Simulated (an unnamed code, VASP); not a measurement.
**Re (free-standing square Re monolayer, spacing 2.603 A) in two plane-wave programs**

Aim: how closely do two programs agree when they are given the same cell, functional and k mesh?

Method: plane waves, with VASP 6.6.1 beside it; single point at PBE, in the unnamed code.

### Step 1. Starting point

The cell holds 1 atom: 1 Re. Its edges and angles: a = 2.603 Å, b = 2.603 Å, c = 14.000 Å, α = 90.0°, β = 90.0°, γ = 90.0°. Model lattice. Vacuum lies along c.

### Step 2. VASP: single point, PBE

With cell and atoms fixed, the geometry can't cause a difference; cores, projectors, grids and the points listed under the comparison can.

Lines of VASP's logs that name or quote its potential files are left out.

INCAR

```
SYSTEM = Re
PREC = Normal
ENCUT = 350
EDIFF = 1E-07
NELM = 150
ISMEAR = 1
SIGMA = 0.05
LREAL = .FALSE.
ALGO = Normal
GGA = PE
NBANDS = 10
ISPIN = 2
MAGMOM = 1
LASPH = .TRUE.
LMAXMIX = 4
LORBIT = 11
LWAVE = .FALSE.
LCHARG = .TRUE.
KPAR = 4
AMIX = 0.2
BMIX = 1E-04
AMIX_MAG = 0.8
BMIX_MAG = 1E-04
```

POSCAR

```
Re
1.0
    2.6030000000      0.0000000000      0.0000000000
    0.0000000000      2.6030000000      0.0000000000
    0.0000000000      0.0000000000     14.0000000000
Re
1
Direct
    0.0000000000      0.0000000000      0.5000000000
```

KPOINTS

```
Automatic mesh
0
Gamma
13 13 1
0 0 0
```

PAW data sets: Re (PBE family, release 64).

Started as:

```bash
> mpirun -np 4 vasp_std
```

Numbers of over 12 decimals in the logs are rounded to 6 here.

The program printed:

```text
[banner, memory and clock lines left out]
running    4 mpi-ranks, on    1 nodes
 distrk:  each k-point on    1 cores,    4 groups
 distr:  one band on    1 cores,    1 groups

 POSCAR found type information on POSCAR Re
 POSCAR found :  1 types and       1 ions
 LDA part: xc-table for (Slater+PW92), standard interpolation
 POSCAR, INCAR and KPOINTS ok, starting setup
 FFT: planning ... GRIDC
 FFT: planning ... GRID_SOFT
 FFT: planning ... GRID
 WAVECAR not read
 entering main loop
       N       E                     dE             d eps       ncg     rms          rms(c)
DAV:   1     0.943698925191E+01    0.94370E+01   -0.21538E+03  1732   0.421E+02
DAV:   2    -0.911639120244E+01   -0.18553E+02   -0.17800E+02  1744   0.112E+02
DAV:   3    -0.971584231867E+01   -0.59945E+00   -0.58978E+00  1922   0.196E+01
DAV:   4    -0.972351848732E+01   -0.76762E-02   -0.76158E-02  1678   0.148E+00
DAV:   5    -0.972367654668E+01   -0.15806E-03   -0.15800E-03  1692   0.242E-01    0.164E+01
DAV:   6    -0.948677364183E+01    0.23690E+00   -0.38572E-01  1890   0.117E+01    0.102E+01
DAV:   7    -0.930161059293E+01    0.18516E+00   -0.69660E-01  1896   0.165E+01    0.165E+00
DAV:   8    -0.929118395254E+01    0.10427E-01   -0.11325E-02  1628   0.959E-01    0.734E-01
DAV:   9    -0.928608499834E+01    0.50990E-02   -0.15485E-02  1792   0.134E+00    0.307E-01
DAV:  10    -0.928603159377E+01    0.53405E-04   -0.52550E-04  1478   0.253E-01    0.206E-01
DAV:  11    -0.928571188431E+01    0.31971E-03   -0.37565E-04  1240   0.210E-01    0.106E-01
DAV:  12    -0.928576223432E+01   -0.50350E-04   -0.64384E-05  1210   0.161E-01    0.443E-02
DAV:  13    -0.928580512318E+01   -0.42889E-04   -0.47326E-05  1292   0.657E-02    0.241E-02
DAV:  14    -0.928579255985E+01    0.12563E-04   -0.47144E-05  1428   0.490E-02    0.115E-02
DAV:  15    -0.928581420115E+01   -0.21641E-04   -0.73427E-06  1258   0.316E-02    0.598E-03
DAV:  16    -0.928581455795E+01   -0.35681E-06   -0.20232E-06  1450   0.105E-02    0.277E-03
DAV:  17    -0.928581470609E+01   -0.14813E-06   -0.24197E-07  1398   0.300E-03    0.542E-04
DAV:  18    -0.928581472129E+01   -0.15198E-07   -0.16074E-08  1292   0.118E-03
   1 F= -.92858147E+01 E0= -.92857921E+01  d E =-.677240E-04  mag=     0.3357
```

Hardware: 4 MPI ranks of AMD EPYC 7R13 (Zen 3), shared host.

From OUTCAR (step 2):

```text
ion  position               nearest neighbor table
   1  0.000  0.000  0.500-

  LATTYP: Found a simple tetragonal cell.
 ALAT       =     2.6030000000
 C/A-ratio  =     5.3784095275

 Subroutine GETGRP returns: Found 16 space group operations
 (whereof 16 operations were pure point group operations)

The static configuration has the point symmetry D_4h.

 Found     28 irreducible k-points:

   k-points           NKPTS =     28   k-points in BZ     NKDIM =     28   number of bands    NBANDS=     10

   dimension x,y,z NGX =    12 NGY =   12 NGZ =   64
   dimension x,y,z NGXF=    24 NGYF=   24 NGZF=  128

   ENCUT  =  350.0 eV  25.72 Ry    5.07 a.u.   3.97  3.97 21.36*2*pi/ulx,y,z

   NELECT =       7.0000    total number of electrons

 k-points in reciprocal lattice and weights: Automatic mesh
   0.00000000  0.00000000  0.00000000       0.006
   0.07692308  0.00000000  0.00000000       0.024
   0.15384615  0.00000000  0.00000000       0.024
   0.23076923  0.00000000  0.00000000       0.024
   0.30769231  0.00000000  0.00000000       0.024
   0.38461538  0.00000000  0.00000000       0.024
   0.46153846  0.00000000  0.00000000       0.024
   0.07692308  0.07692308  0.00000000       0.024
   0.15384615  0.07692308  0.00000000       0.047
[...]
0.46153846  0.38461538  0.00000000       0.047
   0.46153846  0.46153846  0.00000000       0.024

 average (electrostatic) potential at core
       1 -50.6069

 E-fermi :  -3.3510

 spin component 1
 k-point     1 :       0.0000    0.0000    0.0000
  band No.  band energies     occupation
      1      -9.9191      1.00000
      2      -7.6833      1.00000
      3      -5.2603      1.00000
      4      -2.4876     -0.00000
      5      -1.3999      0.00000
      6      -1.3999      0.00000
      7       0.4016      0.00000
      8       1.7657      0.00000
    ...

 k-point     2 :       0.0769    0.0000    0.0000
  band No.  band energies     occupation
      1      -9.7029      1.00000
      2      -7.5147      1.00000
      3      -5.1818      1.00000
      4      -2.9418     -0.00000
      5      -1.3720      0.00000
      6      -1.0776      0.00000
      7       0.1594      0.00000
      8       1.8905      0.00000
    ...

 k-point     3 :       0.1538    0.0000    0.0000
  band No.  band energies     occupation
      1      -9.1564      1.00000
      2      -6.9549      1.00000
      3      -4.9482      1.00000
      4      -3.7908      1.00000
      5      -1.2928      0.00000
      6      -0.5028      0.00000
      7      -0.4568      0.00000
      8       2.2638      0.00000
      9       3.3237      0.00000
    ...

 k-point     4 :       0.2308    0.0000    0.0000
  band No.  band energies     occupation
      1      -8.5264      1.00000
      2      -5.9247      1.00000
      3      -4.6836      1.00000
      4      -4.5580      1.00000
      5      -1.2227      0.00000
      6      -1.1788      0.00000
      7       0.1997      0.00000
      8       2.8826      0.00000
      9       4.0435      0.00000
    ...

 k-point     5 :       0.3077    0.0000    0.0000
  band No.  band energies     occupation
      1      -7.9845      1.00000
      2      -5.4625      1.00000
      3      -4.6785      1.00000
      4      -3.8934      1.00000
      5      -1.9397      0.00000
      6      -1.0548      0.00000
      7       1.0429      0.00000
      8       3.7422      0.00000
      9       4.9609      0.00000
    ...

 k-point     6 :       0.3846    0.0000    0.0000
  band No.  band energies     occupation
      1      -7.5798      1.00000
      2      -6.0296      1.00000
      3      -3.9539      1.00000
      4      -2.6875     -0.00000
      5      -2.4776     -0.00000
      6      -0.9490      0.00000
      7       1.9771      0.00000
      8       4.8349      0.00000
    ...

  Total       -5.2625487     -5.2625487     -0.0651544      0.0000000      0.0000000      0.0000000
  in kB      -88.8853812    -88.8853812     -1.1004695      0.0000000      0.0000000      0.0000000
  external PRESSURE =     -59.6237440 kB  Pullay stress =       0.0000000 kB

  energy-cutoff  :      350.00
  volume of cell :       94.86
      direct lattice vectors                 reciprocal lattice vectors
     2.603000000  0.000000000  0.000000000     0.384172109  0.000000000  0.000000000
     0.000000000  2.603000000  0.000000000     0.000000000  0.384172109  0.000000000
     0.000000000  0.000000000 14.000000000     0.000000000  0.000000000  0.071428571

 POSITION                                       TOTAL-FORCE (eV/Angst)
 -----------------------------------------------------------------------------------
      0.00000      0.00000      7.00000         0.000000      0.000000      0.000000
 -----------------------------------------------------------------------------------
    total drift:                               -0.000000      0.000000      0.000000

  FREE ENERGIE OF THE ION-ELECTRON SYSTEM (eV)
  ---------------------------------------------------
  free  energy   TOTEN  =        -9.2858147213 eV

  energy  without entropy=       -9.2857469973  energy(sigma->0) =       -9.28579215

 total charge
# of ion       s       p       d       tot
------------------------------------------
    1        0.602   0.330   4.693   5.625

 magnetization (x)
# of ion       s       p       d       tot
------------------------------------------
    1        0.026   0.000   0.256   0.282

[... 6 further parts left out ...]
```

The data set Re keeps the semicore shell frozen, which is cheaper and a little less accurate.

### Step 3. The unnamed code: single point, PBE

The unnamed code runs on its default PAW (the set named soft_2) files.

The same cell, functional, mesh and smearing now go to the unnamed code, which takes its cutoff from its data sets.

input.yaml

```yaml
crystal:
  lattice:
    - [2.603, 0.0, 0.0]
    - [0.0, 2.603, 0.0]
    - [0.0, 0.0, 14.0]
  atoms:
    - { symbol: Re, position: [0.0, 0.0, 0.5], spin: 1.0 }
hamiltonian:
  xc: pbe
  pseudopotentials: { kind: paw }
magnetization:
  spin_polarized: true
kpoints:
  mp_grid: { grid: [13, 13, 1] }
scf:
  occupations: { method: methfessel_paxton, width: 0.05 }
  n_extra_bands: 6
output:
  forces: true
  eigenvalues: true
```

Started as:

```bash
> dft run input.yaml --threads 2 --pin off --max-ram 4608MiB --backend cpu --events-out ev --progress --plain --runs-dir out
```

The program printed:

```text
scf.n_extra_bands = 6 over 8 filled bands (N_el = 15.0): the run solves 14 bands
Engine: dft, x86_64-unknown-linux-gnu
Pseudopotentials: kind: paw
Pseudopotential: Re, paw, valence charge 15, recommended cutoff 420 eV (normal), Re.paw
Functional definition: PBE
  parameter kappa = 0.804
  parameter beta = 0.066725
  exchange = pbe_x(kappa = kappa, mu = beta*pi^2/3)
  correlation = pbe_c(beta = beta)
Crystal: 1 atoms, lattice volume = 94.859 Å³
Basis set: ecut = 420 eV, 1891 PW (Γ), exchange–correlation on 36×36×192 points (8 copies of the dense FFT grid, shifted against one another)
Bands: 14, of which v1, the nominal top of the filled ones, is band 8 counted from 1 (7 counted from 0)
Symmetry: 16 space group operations
Space group: P4/mmm (ITA 123), of the structure as read, at distance tolerance 4.6e-5 Å
Magnetic group: BNS 123.339 (UNI 999), of the structure as read, at distance tolerance 4.6e-5 Å
k-points: 28 of 169
Non-local potential: Re, projectors of the file, l = 0: 3, l = 1: 2, l = 2: 2, l = 3: 1
PAW form: soft (Blöchl's): semilocal exchange-correlation on the pseudo side does not see the compensation charge
PAW one-centre angular grid: Re, 590 points (default); XC on 64 Gauss nodes
Initial density: superposition of atomic densities (neutral atoms: chi_scale 0, normalization atom)
Starting moments: Σ|m| = 1 μB on 1 of 1 site
Initial wavefunctions: pseudopotential atomic-orbital guess
Functional: x = pbe(κ = 0.804, μ = 0.219515), c = pbe(β = 0.066725)
iter 1 solved again at ethr=2.86e-3 eV; its pass at ethr=3.10e-3 eV (dr2=4.29e-1 eV) is discarded
SCF iter   1: F=—  HF=-10865.032747 eV  |F-HF|=—  |Δ(HF+E_count)|=         —  Δρ=1.76e-2 (↑1.76e-2 ↓1.45e-2)  dr2=4.33e-1  dr2_m=1.21e-1  M=0.341 μB ∫|m|=0.341 μB  β_m=0.30  ethr=2.86e-3  ⟨swp⟩=1.0  Hψ=6008  notcnv=0
Mixer restart at iter 1: flushing history
preconditioner: auto → LDOS  [metal: Δε(μ)=0.011 eV  Ē_g=8.299 eV  σ=0.050 eV  W_gap=0.12  n_scr=8 (ndim 8)  ℏωp=10.1 eV  f_vac=0.660  D(μ)=1.79/eV (n_scr^D=8)]
spin=Collinear: LDOS preconditioning applied to the charge; magnetization (m = ρ↑ − ρ↓) channel mixes plain (no charge-response kernel on spin).
SCF iter   2: F=—  HF=-10864.946368 eV  |F-HF|=—  |Δ(HF+E_count)|=   8.64e-2  Δρ=1.19e-2 (↑1.19e-2 ↓1.00e-2)  dr2=1.79e-1  dr2_m=5.98e-2  M=0.338 μB ∫|m|=0.339 μB  β_m=0.58  ethr=2.86e-3  ⟨swp⟩=2.0  Hψ=1099  notcnv=0
preconditioner: auto → none  [insulator: Δε(μ)=0.062 eV  Ē_g=8.157 eV  σ=0.050 eV  W_gap=0.53  n_scr=8 (ndim 8)  ℏωp=10.1 eV  f_vac=0.663  D(μ)=1.21/eV (n_scr^D=6)  ε∞_Penn≈2.5]
SCF iter   3: F=—  HF=-10864.912717 eV  |F-HF|=—  |Δ(HF+E_count)|=   3.37e-2  Δρ=1.62e-3 (↑1.62e-3 ↓1.25e-3)  dr2=2.05e-3  dr2_m=7.68e-4  M=0.337 μB ∫|m|=0.339 μB  β_m=0.76  ethr=1.19e-3  ⟨swp⟩=3.0  Hψ=1591  notcnv=0  defer=38
SCF iter   4: F=—  HF=-10864.916664 eV  |F-HF|=—  |Δ(HF+E_count)|=   3.95e-3  Δρ=5.15e-4 (↑5.15e-4 ↓2.47e-4)  dr2=1.32e-4  dr2_m=8.58e-5  M=0.339 μB ∫|m|=0.341 μB  β_m=0.73  ethr=1.37e-5  ⟨swp⟩=3.3  Hψ=1840  notcnv=0  defer=125
SCF iter   5: F=—  HF=-10864.916730 eV  |F-HF|=—  |Δ(HF+E_count)|=   6.62e-5  Δρ=2.97e-4 (↑2.97e-4 ↓1.30e-4)  dr2=2.91e-5  dr2_m=3.61e-5  M=0.342 μB ∫|m|=0.344 μB  β_m=0.80  ethr=8.78e-7  ⟨swp⟩=2.4  Hψ=1341  notcnv=0  defer=125
SCF iter   6: F=—  HF=-10864.915614 eV  |F-HF|=—  |Δ(HF+E_count)|=         —  Δρ=1.32e-4 (↑1.32e-4 ↓9.04e-5)  dr2=2.23e-5  dr2_m=5.13e-6  M=0.336 μB ∫|m|=0.338 μB  β_m=0.80  ethr=1.94e-7  ⟨swp⟩=2.4  Hψ=1348  notcnv=0  defer=125
Mixer restart at iter 6: flushing history
iteration 6: the input's own smearing fills from here on; a Gaussian of 0.05 eV has filled iterations ahead of it
SCF iter   7: F=—  HF=-10864.915620 eV  |F-HF|=—  |Δ(HF+E_count)|=   5.86e-6  S|Δr|=    0.00e0  Δρ=6.18e-5 (↑6.18e-5 ↓6.09e-5)  dr2=2.09e-5  dr2_m=7.98e-7  M=0.336 μB ∫|m|=0.338 μB  β_m=0.64  ethr=1.49e-7  ⟨swp⟩=2.4  Hψ=1148  notcnv=0  defer=125
SCF iter   8: F=—  HF=-10864.915614 eV  |F-HF|=—  |Δ(HF+E_count)|=   6.18e-6  S|Δr|=    0.00e0  Δρ=2.43e-5 (↑2.40e-5 ↓2.43e-5)  dr2=3.96e-7  dr2_m=4.12e-7  M=0.336 μB ∫|m|=0.338 μB  β_m=0.71  ethr=1.40e-7  ⟨swp⟩=2.3  Hψ=905  notcnv=0  defer=125
SCF iter   9: F=—  HF=-10864.915615 eV  |F-HF|=—  |Δ(HF+E_count)|=   6.95e-7  S|Δr|=    0.00e0  Δρ=1.22e-5 (↑1.22e-5 ↓7.02e-6)  dr2=1.52e-8  dr2_m=7.77e-8  M=0.336 μB ∫|m|=0.338 μB  β_m=0.86  ethr=6.67e-10  ⟨swp⟩=11.4  Hψ=4351  notcnv=0
SCF iter  10: F=—  HF=-10864.915615 eV  |F-HF|=—  |Δ(HF+E_count)|=   1.82e-7  S|Δr|=    0.00e0  Δρ=5.41e-6 (↑5.41e-6 ↓1.12e-6)  dr2=1.48e-8  dr2_m=8.63e-9  M=0.336 μB ∫|m|=0.338 μB  β_m=0.77  ethr=1.01e-10  ⟨swp⟩=6.5  Hψ=3263  notcnv=0
SCF iter  11: F=—  HF=-10864.915615 eV  |F-HF|=—  |Δ(HF+E_count)|=   1.23e-8  S|Δr|=    0.00e0  Δρ=5.75e-7 (↑5.75e-7 ↓3.57e-7)  dr2=1.68e-10  dr2_m=1.48e-10  M=0.336 μB ∫|m|=0.338 μB  β_m=0.84  ethr=9.85e-11  ⟨swp⟩=5.9  Hψ=2934  notcnv=0
SCF iter  12: F=-10864.915615 eV  HF=-10864.915615 eV  |F-HF|=3.64e-12  |Δ(HF+E_count)|=  2.07e-10  S|Δr|=    0.00e0  Δρ=5.48e-8 (↑5.48e-8 ↓3.58e-8)  dr2=2.98e-12  dr2_m=1.04e-12  M=0.336 μB ∫|m|=0.338 μB  ethr=1.12e-12  ⟨swp⟩=4.4  Hψ=2293  notcnv=0
SCF 1 converged in 12 iterations: F = -10864.915615 eV  dr2 = 2.98e-12
  greatest PAW one-centre occupation: 1.000 electrons in one spin orbital (limit 2), on the Re atom at site 0 (counted from 0), in its partial waves of l = 0
this state was not tested for a lower state beside it, because cold or Methfessel-Paxton smearing, or corrected tetrahedra, fill the levels in a way that the test cannot read (fill_not_monotonic; see scf.lower_state_search)
SCF converged after 12 iterations
Magnetization: 0.3356 μB (7.6678 up, 7.3322 down)
Absolute magnetization: 0.3378 μB (∫|ρ↑−ρ↓|, with the PAW one-centre terms)
Spin contamination: 0.0010 ħ² per cell (⟨S²⟩ above its minimum at these occupations)
Per-site moments (μB) at R_I (Å): [(0.226734, 1.073738)]
Free energy (F): -10864.915615 eV
Harris-Foulkes:  -10864.915615 eV  (|F-HF|=3.64e-12)
Internal energy: -10864.915471 eV  (E = F + TS)
E sigma→0 (E₀):  -10864.915579 eV
Entropy (-TS):   -0.000143 eV (-0.143 meV/atom)
Fermi energy:    -0.830747 eV
--- Per-component energies (eV) ---
  E_band       = -437.702328
  E_kinetic    = 531.412476
  E_local      = -6356.814740  (includes V_loc(G=0)·N_el)
  E_nonlocal   = 52.684865
  E_hartree    = 2887.777405
  E_xc         = -398.192900
  E_vxc        = -296.461843  (∫ρ·V_xc dr)
  E_paw        = -8659.676685  (= ΣΔE_a)
  E_vpaw       = -144.077825  (= ΣTr[D̂ρ^β])
  E_aug_tail   = -0.000073  (compensation charges beyond the density's cutoff)
  E_ewald      = 1077.894182
  E_smearing   = -0.000143  (= −TS)
  E_closure    = 0.000000  (closes the sum)
  Σ components = -10864.915615   (vs F -10864.915615, Δ=0.00e0)
--- Forces (eV/Å), atoms counted from 1 ---
  atom   1  Re     0.00000000     0.00000000     0.00000000
  max |Σ_I F_I| component: 3.41e-28 eV/Å
--- Band table (eV; the first three rows and the last of 56) ---
  k-point 0 ↑: bands = [... 4 lower, -7.4107, -5.1651, -2.7500, -0.0016, 1.1473, 1.1473, 2.9641, 4.2692, ... 2 higher]
  k-point 1 ↑: bands = [... 4 lower, -7.1935, -4.9958, -2.6712, -0.4409, 1.1757, 1.4506, 2.7176, 4.3940, ... 2 higher]
  k-point 2 ↑: bands = [... 4 lower, -6.6453, -4.4353, -2.4367, -1.2819, 1.2555, 2.0081, 2.0923, 4.7672, ... 2 higher]
  k-point 27 ↓: bands = [... 4 lower, -5.5820, -2.3982, -2.3507, 0.6460, 4.6756, 6.2696, 7.6002, 10.0231, ... 2 higher]
```

The job ended after 6.6 s (2 threads of Intel Xeon Platinum 8259CL at 2.50GHz (Skylake/Cascade Lake), shared host; peak memory 0.41 GiB; 5 s of CPU time).

### Step 4. Comparison

Known differences besides the PAW data sets themselves: the data sets hold 15 valence electrons in the unnamed code (default PAW (the set named soft_2) files) and 7 in VASP; the cutoff is 420 eV in the unnamed code and 350 eV in VASP (PREC = Normal); site moments are counted in spheres of each program's own size. Total energies have different zeros and are not compared.

Compared:

| quantity | unnamed code | VASP | difference |
| --- | --- | --- | --- |
| total moment (μB) | 0.34 | 0.34 | 0.00 |
| moment on Re1 (μB) | 0.23 | 0.28 | -0.05 |

### Step 5. Outcome

```yaml
difference_in_moment_on_re1_single_point_pbe: -0.055 μB
```

The difference in moment on Re1 is -0.055 μB (single point, PBE). Differences of this kind measure data sets and numerical settings, not the functional's error against experiment.

[Lines on the potential files, build, host, timing and source positions are cut from VASP's logs without a mark.]

[Logs are printed without paths, hosts, clocks, repeated set-up lines and the standing remarks that a program may print on its own settings, such as how far it seeks lower states.]

[Hosts, paths, dates, database ids (printed as entryN), source tags and the programs' standing remarks are cut or masked in the printed files.]
